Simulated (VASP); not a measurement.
HfTeSe:

```
CELL_PARAMETERS angstrom
5.14936 0.00000 0.00000
-2.57468 4.45948 0.00000
0.00000 0.00000 3.38734
ATOMIC_POSITIONS crystal
Hf 0.00000 0.00000 0.00000
Te 0.33333 0.66667 0.50000
Se 0.66667 0.33333 0.00000
```

The cell was built by a generator and needn't be a form met in nature.

```yaml
Program: VASP 6.6.1
Task: relaxation of cell and atoms
Functional: PBE
Potentials_or_basis: VASP PAW PBE potentials, release 64 (Hf_pv, Te, Se)
Cutoff: 520 eV
k_mesh: 4 × 4 × 5
Occupations: gaussian, width 0.15 eV
Spin: no spin polarisation
```

At the start: pressure -10.2 GPa; volume 25.93 Å³/atom.

Where does the relaxation end?

Over 11 steps the energy falls by 306.8 meV/atom and the volume is 23.20 Å³/atom (-10.5 %); space group P-6m2 (No. 187, to 0.05 Å).

The path:
| step | energy change (eV) | largest force (eV/Å) | pressure (GPa) | volume (Å³) |
| --- | --- | --- | --- | --- |
| 1 | 0.0000 | 0.0000 | -10.21 | 77.78 |
| 2 | -0.5411 | 0.0000 | 15.00 | 60.22 |
| 3 | -0.7567 | 0.0000 | 2.83 | 65.47 |
| 4 | -0.7579 | 0.0000 | 3.42 | 65.12 |
| 5 | -0.8976 | 0.0000 | 2.27 | 67.26 |
| 6 | -0.9085 | 0.0000 | 2.21 | 67.87 |
| 7 | -0.8979 | 0.0000 | 2.36 | 69.03 |
| 8 | -0.9097 | 0.0000 | 2.11 | 68.30 |
| 9 | -0.9099 | 0.0000 | 2.18 | 68.17 |
| 10 | -0.9062 | 0.0000 | -2.05 | 71.44 |
| 11 | -0.9204 | 0.0000 | -0.08 | 69.60 |

Final structure:
```yaml
crystal:
  lattice:
    - [4.64021, 0.00000, 0.00000]
    - [-2.32010, 4.01854, 0.00000]
    - [0.00000, 0.00000, 3.73280]
  atoms:
    - { symbol: Hf, position: [0.00000, 0.00000, 0.00000] }
    - { symbol: Te, position: [0.33333, 0.66667, 0.50000] }
    - { symbol: Se, position: [0.66667, 0.33333, 0.00000] }
```

Caveat: the k mesh is coarse (spacing up to 0.37 Å⁻¹), so the values aren't converged.

The PBE cell relaxation behind this (3 atoms in its input) took 33 s of wall time on one MPI rank of Intel Xeon 6975P-C (Granite Rapids). Launch command: `mpirun -np 1 vasp_std > vasp.out`. The host was shared with other jobs.
